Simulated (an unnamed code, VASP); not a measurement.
# LaAuSe2 (alpha-NaFeO2 type (invented)): VASP beside the unnamed code, part 2 of 3

Wanted: the spread between two codes on one cell, functional and k mesh. The cell is generated by rule, not measured, and may not be a known phase. The cell is taken from a series of runs on this material, whose earlier steps may have relaxed, scaled, displaced or heated it; both programs get it as it stands.

VASP 6.6.1 and the unnamed code.

So far: Set-up; the unnamed code: zone-centre phonons, PBEsol.

**3. VASP: zone-centre phonons, PBEsol**

Level of this step: PBEsol; plane waves and PAW (Au, La, Se); invented cell (VASP).

The same cell, functional and mesh now go to VASP, with its own data sets.

Lines of VASP's logs that name or quote its potential files are left out.

INCAR

```
SYSTEM = LaAuSe2
PREC = Accurate
ENCUT = 500
EDIFF = 1E-08
NELM = 200
ISMEAR = 0
SIGMA = 0.01
LREAL = .FALSE.
ALGO = Normal
GGA = PS
NBANDS = 23
LASPH = .TRUE.
LORBIT = 11
LWAVE = .FALSE.
LCHARG = .FALSE.
ISIF = 2
IBRION = 8
LEPSILON = .TRUE.
GGA_COMPAT = .FALSE.
EFERMI = MIDGAP
LMAXMIX = 6
KPAR = 2
```

POSCAR

```
LaAuSe2
1.0
    2.2188752466      1.2810680900      5.6167296463
   -2.2188752466      1.2810680900      5.6167296463
    0.0000000000     -2.5621365729      5.6167295566
Au La Se
1 1 2
Direct
    0.0000000000      0.0000000000      0.0000000000
    0.5000000000      0.5000000000      0.5000000000
    0.2566485223      0.2566485223      0.2566485223
    0.7433514777      0.7433514777      0.7433514777
```

KPOINTS

```
Automatic mesh
0
Gamma
9 9 9
0 0 0
```

Potentials, in the order of the species: Au, La and Se (PBE family, release 64).

Run with:

```bash
mpirun -np 2 vasp_std
```

The log of the run:

```text
[banner, memory and clock lines left out]
running    2 mpi-ranks, on    1 nodes
 distrk:  each k-point on    1 cores,    2 groups
 distr:  one band on    1 cores,    1 groups

 POSCAR found type information on POSCAR AuLaSe
 POSCAR found :  3 types and       4 ions
|                                                                             |
|               ----> ADVICE to this user running VASP <----                  |
|                                                                             |
|     You enforced a specific xc type in the INCAR file but a different       |
|     [... a line on the potential file left out ...]
|     I HOPE YOU KNOW WHAT YOU ARE DOING!                                     |
|                                                                             |

 LDA part: xc-table for (Slater+PW92), standard interpolation
 POSCAR, INCAR and KPOINTS ok, starting setup
 FFT: planning ... GRIDC
 FFT: planning ... GRID_SOFT
 FFT: planning ... GRID
 WAVECAR not read
 entering main loop
       N       E                     dE             d eps       ncg     rms          rms(c)
DAV:   1     0.277974446605E+03    0.27797E+03   -0.13558E+04  3990   0.184E+03
DAV:   2     0.303488871171E+02   -0.24763E+03   -0.22780E+03  4616   0.316E+02
DAV:   3    -0.169472055890E+02   -0.47296E+02   -0.44152E+02  5782   0.133E+02
DAV:   4    -0.221094011697E+02   -0.51622E+01   -0.46839E+01  7065   0.371E+01
DAV:   5    -0.223715876653E+02   -0.26219E+00   -0.26147E+00  5610   0.787E+00    0.840E+00
DAV:   6    -0.211847072083E+02    0.11869E+01   -0.12817E+01  5980   0.306E+01    0.853E+00
DAV:   7    -0.211704019846E+02    0.14305E-01   -0.16273E+00  6102   0.119E+01    0.464E+00
DAV:   8    -0.211577436431E+02    0.12658E-01   -0.35365E-01  6710   0.492E+00    0.862E-01
DAV:   9    -0.211507920093E+02    0.69516E-02   -0.53502E-02  6807   0.239E+00    0.246E-01
DAV:  10    -0.211512065381E+02   -0.41453E-03   -0.50057E-03  6299   0.534E-01    0.115E-01
DAV:  11    -0.211514987921E+02   -0.29225E-03   -0.11202E-03  5578   0.201E-01    0.543E-02
DAV:  12    -0.211515887518E+02   -0.89960E-04   -0.37385E-04  7311   0.111E-01    0.344E-02
DAV:  13    -0.211516400134E+02   -0.51262E-04   -0.27231E-04  5955   0.108E-01    0.117E-02
DAV:  14    -0.211516450131E+02   -0.49997E-05   -0.40774E-05  7390   0.447E-02    0.919E-03
DAV:  15    -0.211516488273E+02   -0.38143E-05   -0.22921E-05  5027   0.260E-02    0.362E-03
DAV:  16    -0.211516494726E+02   -0.64531E-06   -0.64673E-06  7580   0.154E-02    0.150E-03
DAV:  17    -0.211516494910E+02   -0.18365E-07   -0.32192E-07  6051   0.325E-03    0.741E-04
DAV:  18    -0.211516494971E+02   -0.60513E-08   -0.69523E-08  6281   0.124E-03
   1 F= -.21151649E+02 E0= -.21151649E+02  d E =0.000000E+00
 Linear response reoptimize wavefunctions to high precision
DAV:   1    -0.211516494891E+02    0.79831E-08   -0.12806E-08  6131   0.764E-04
DAV:   2    -0.211516494892E+02   -0.10277E-09   -0.82790E-10  3474   0.215E-04
DAV:   3    -0.211516494892E+02   -0.81855E-11   -0.24893E-10  3586   0.152E-04
 Linear response G [H, r] |phi>, progress :
  Direction:   1
       N       E                     dE             d eps       ncg     rms
RMM:   1    -0.136765987320E+03   -0.13677E+03    0.57746E+02  8386   0.152E+02
RMM:   2    -0.132301294589E+03    0.44647E+01   -0.34048E+01  6587   0.713E+01
RMM:   3    -0.141002356144E+03   -0.87011E+01   -0.49241E+01  9125   0.228E+01
RMM:   4    -0.142587071667E+03   -0.15847E+01   -0.90182E+00  9914   0.100E+01
RMM:   5    -0.143121037365E+03   -0.53397E+00   -0.27249E+00 10069   0.476E+00
RMM:   6    -0.143277556681E+03   -0.15652E+00   -0.53541E-01 10148   0.241E+00
RMM:   7    -0.143320736369E+03   -0.43180E-01   -0.16467E-01 10159   0.124E+00
RMM:   8    -0.143332970954E+03   -0.12235E-01   -0.39288E-02 10077   0.669E-01
RMM:   9    -0.143336647498E+03   -0.36765E-02   -0.13657E-02 10047   0.366E-01
RMM:  10    -0.143337535324E+03   -0.88783E-03   -0.10066E-05  9944   0.204E-01
RMM:  11    -0.143338736978E+03   -0.12017E-02   -0.28196E-03  9858   0.121E-01
RMM:  12    -0.143338188406E+03    0.54857E-03    0.49715E-03  9703   0.749E-02
RMM:  13    -0.143338395565E+03   -0.20716E-03    0.31859E-02  9601   0.494E-02
RMM:  14    -0.143338155840E+03    0.23973E-03    0.27531E-02  9412   0.357E-02
RMM:  15    -0.143338573246E+03   -0.41741E-03    0.70888E-03  9311   0.277E-02
RMM:  16    -0.143338112172E+03    0.46107E-03    0.13445E-02  9211   0.235E-02
RMM:  17    -0.143338360341E+03   -0.24817E-03    0.70366E-03  9178   0.208E-02
RMM:  18    -0.143338256339E+03    0.10400E-03    0.95263E-03  9105   0.192E-02
RMM:  19    -0.143338280990E+03   -0.24651E-04    0.90762E-03  9066   0.177E-02
RMM:  20    -0.143338260123E+03    0.20868E-04    0.81145E-03  9060   0.170E-02
RMM:  21    -0.143338255140E+03    0.49832E-05    0.79281E-03  9072   0.162E-02
[...]
RMM:  15    -0.296711016334E+00    0.14886E-08   -0.25954E-08 22937   0.394E-04    0.354E-06
 first order change of Fermi-energy  -0.40063E-04
 force on displaced ion       1 direction 1 :   0.438  -0.000  -0.000
 Born effective charge ion    1 direction 1 :   2.425   0.000   0.000
 Linear response progress:
  Degree of freedom:   2/  6
       N       E                     dE             d eps       ncg     rms          rms(c)
[...]
RMM:   9    -0.267289057297E+00   -0.27630E-03   -0.14757E-04 21694   0.361E-02    0.322E-03
RMM:  10    -0.267286434419E+00    0.26229E-05   -0.65400E-05 24740   0.215E-02    0.303E-03
RMM:  11    -0.267296864181E+00   -0.10430E-04   -0.36472E-05 25751   0.122E-02    0.313E-03
RMM:  12    -0.267300969121E+00   -0.41049E-05   -0.20768E-05 25586   0.813E-03    0.346E-03
 first order change of Fermi-energy  -0.30818E-04
 force on displaced ion       2 direction 1 :  -4.097   0.000   0.000
 Born effective charge ion    2 direction 1 :   4.813   0.000   0.000
 Linear response progress:
  Degree of freedom:   4/  6
       N       E                     dE             d eps       ncg     rms          rms(c)
RMM:   1    -0.303899831484E+00   -0.30390E+00   -0.41533E-01  5949   0.197E+01
RMM:   2    -0.292030591343E+00    0.11869E-01   -0.75658E-02  5797   0.228E+00    0.801E-02
RMM:   3    -0.293930203509E+00   -0.18996E-02   -0.34701E-02  7762   0.108E+00    0.627E-02
RMM:   4    -0.296464696085E+00   -0.25345E-02   -0.13824E-02  9371   0.468E-01    0.693E-02
RMM:   5    -0.297324689502E+00   -0.85999E-03   -0.44161E-03  8771   0.233E-01    0.590E-02
RMM:   6    -0.298287003157E+00   -0.96231E-03   -0.18386E-03  8020   0.187E-01    0.322E-02
RMM:   7    -0.298806644691E+00   -0.51964E-03   -0.10565E-03  9635   0.100E-01    0.214E-02
RMM:   8    -0.298561882984E+00    0.24476E-03   -0.57254E-04  7568   0.994E-02    0.223E-02
RMM:   9    -0.298702625365E+00   -0.14074E-03   -0.25799E-04  9476   0.547E-02    0.202E-02
RMM:  10    -0.298993463356E+00   -0.29084E-03   -0.13126E-04  8760   0.775E-02    0.781E-03
RMM:  11    -0.299032201820E+00   -0.38738E-04   -0.60343E-05  9579   0.280E-02    0.450E-03
RMM:  12    -0.299064374851E+00   -0.32173E-04   -0.16822E-05 10107   0.125E-02    0.404E-03
RMM:  13    -0.299081490343E+00   -0.17115E-04   -0.13814E-05 10255   0.736E-03    0.346E-03
RMM:  14    -0.299132783818E+00   -0.51293E-04   -0.14194E-05  9032   0.102E-02    0.657E-04
[...]
RMM:  21    -0.299142513711E+00   -0.36021E-06   -0.60873E-07  9814   0.536E-04    0.487E-05
RMM:  22    -0.299142938906E+00   -0.42519E-06   -0.43379E-07  9861   0.453E-04    0.268E-05
RMM:  23    -0.299143399763E+00   -0.46086E-06   -0.31247E-07  9222   0.418E-04    0.425E-06
RMM:  24    -0.299143374901E+00    0.24861E-07   -0.20757E-07  9916   0.368E-04    0.792E-06
RMM:  25    -0.299143380480E+00   -0.55787E-08   -0.14617E-07  9466   0.341E-04    0.115E-05
RMM:  26    -0.299143374096E+00    0.63842E-08   -0.10755E-07  9807   0.330E-04    0.153E-05
RMM:  27    -0.299143435392E+00   -0.61297E-07   -0.10142E-07  9405   0.324E-04    0.129E-05
RMM:  28    -0.299143443306E+00   -0.79133E-08   -0.56582E-08  9580   0.317E-04    0.134E-05
 first order change of Fermi-energy   0.15734E-03
 force on displaced ion       2 direction 3 :   0.000   0.000  -3.484
 Born effective charge ion    2 direction 3 :   0.000  -0.000   4.172
 Linear response progress:
  Degree of freedom:   5/  6
       N       E                     dE             d eps       ncg     rms          rms(c)
RMM:   1    -0.883654325661E-01   -0.88365E-01    0.35099E-02 44577   0.139E+00
RMM:   2    -0.850981297620E-01    0.32673E-02   -0.58440E-03 26047   0.765E-01    0.103E-01
RMM:   3    -0.857955108223E-01   -0.69738E-03   -0.19711E-03 36975   0.181E-01    0.607E-02
RMM:   4    -0.862837376452E-01   -0.48823E-03   -0.40543E-04 37016   0.121E-01    0.103E-02
RMM:   5    -0.862607455843E-01    0.22992E-04   -0.12465E-04 41514   0.441E-02    0.776E-03
RMM:   6    -0.862822554874E-01   -0.21510E-04   -0.35483E-05 43653   0.214E-02    0.242E-03
RMM:   7    -0.863004873798E-01   -0.18232E-04   -0.87243E-06 45189   0.104E-02    0.154E-03
RMM:   8    -0.863107396691E-01   -0.10252E-04   -0.24801E-06 44926   0.590E-03    0.377E-04
RMM:   9    -0.863114021565E-01   -0.66249E-06   -0.80407E-07 46799   0.311E-03    0.288E-04
RMM:  10    -0.863111388411E-01    0.26332E-06   -0.85973E-08 45126   0.190E-03    0.778E-05
RMM:  11    -0.863111535523E-01   -0.14711E-07   -0.53098E-07 46621   0.111E-03    0.607E-05
RMM:  12    -0.863111593156E-01   -0.57633E-08   -0.91953E-08 44046   0.764E-04    0.605E-05
 first order change of Fermi-energy  -0.28570E-04
 force on displaced ion       3 direction 1 :  -2.992  -0.022   0.002
 Born effective charge ion    3 direction 1 :  -3.627   0.006  -0.000
 Linear response progress:
  Degree of freedom:   6/  6
       N       E                     dE             d eps       ncg     rms          rms(c)
RMM:   1    -0.969057231040E-01   -0.96906E-01    0.23759E-02  9522   0.135E+00
RMM:   2    -0.929699230802E-01    0.39358E-02   -0.58632E-03  6277   0.699E-01    0.108E-01
RMM:   3    -0.935900191118E-01   -0.62010E-03   -0.10770E-03  7303   0.175E-01    0.712E-02
RMM:   4    -0.939738914239E-01   -0.38387E-03   -0.40636E-04  7689   0.118E-01    0.120E-02
RMM:   5    -0.939575481040E-01    0.16343E-04   -0.13303E-04  8677   0.508E-02    0.112E-02
RMM:   6    -0.939987273290E-01   -0.41179E-04   -0.55777E-05  9004   0.309E-02    0.425E-03
RMM:   7    -0.940138915453E-01   -0.15164E-04   -0.18627E-05  9013   0.197E-02    0.311E-03
RMM:   8    -0.940258188335E-01   -0.11927E-04   -0.10131E-05 10087   0.100E-02    0.134E-03
RMM:   9    -0.940300733420E-01   -0.42545E-05   -0.20682E-06  9865   0.541E-03    0.709E-04
RMM:  10    -0.940313857368E-01   -0.13124E-05   -0.74166E-07 10179   0.310E-03    0.487E-04
RMM:  11    -0.940328967069E-01   -0.15110E-05   -0.19799E-07 10266   0.191E-03    0.292E-04
RMM:  12    -0.940328064349E-01    0.90272E-07    0.10584E-07 10209   0.127E-03    0.134E-04
RMM:  13    -0.940326764360E-01    0.13000E-06   -0.13502E-07 10344   0.813E-04    0.952E-05
RMM:  14    -0.940327065995E-01   -0.30164E-07   -0.21212E-07  9893   0.705E-04    0.477E-05
RMM:  15    -0.940326387748E-01    0.67825E-07   -0.17428E-07  9954   0.407E-04    0.330E-05
RMM:  16    -0.940327212802E-01   -0.82505E-07   -0.16290E-07 10026   0.346E-04    0.770E-06
RMM:  17    -0.940327005559E-01    0.20724E-07   -0.11548E-07  9899   0.273E-04    0.197E-05
RMM:  18    -0.940327172509E-01   -0.16695E-07   -0.68294E-08  9722   0.270E-04    0.637E-06
RMM:  19    -0.940327131019E-01    0.41490E-08   -0.76483E-08  9598   0.242E-04    0.161E-05
 first order change of Fermi-energy   0.63617E+00
 force on displaced ion       3 direction 3 :   0.000   0.000  -3.744
 Born effective charge ion    3 direction 3 :   0.000   0.000  -2.690
 Born effective charges drift removed
 Linear response finished
```

[end of part 2 of 3]

[Lines on the potential files, build, host, timing and source positions are cut from VASP's logs without a mark.]

[Logs are printed without paths, hosts, clocks, repeated set-up lines and the standing remarks that a program may print on its own settings, such as how far it seeks lower states.]

[Hosts, paths, dates, database ids (printed as entryN), source tags and the programs' standing remarks are cut or masked in the printed files.]

[VASP runs that did not converge can be left out without a line of their own.]
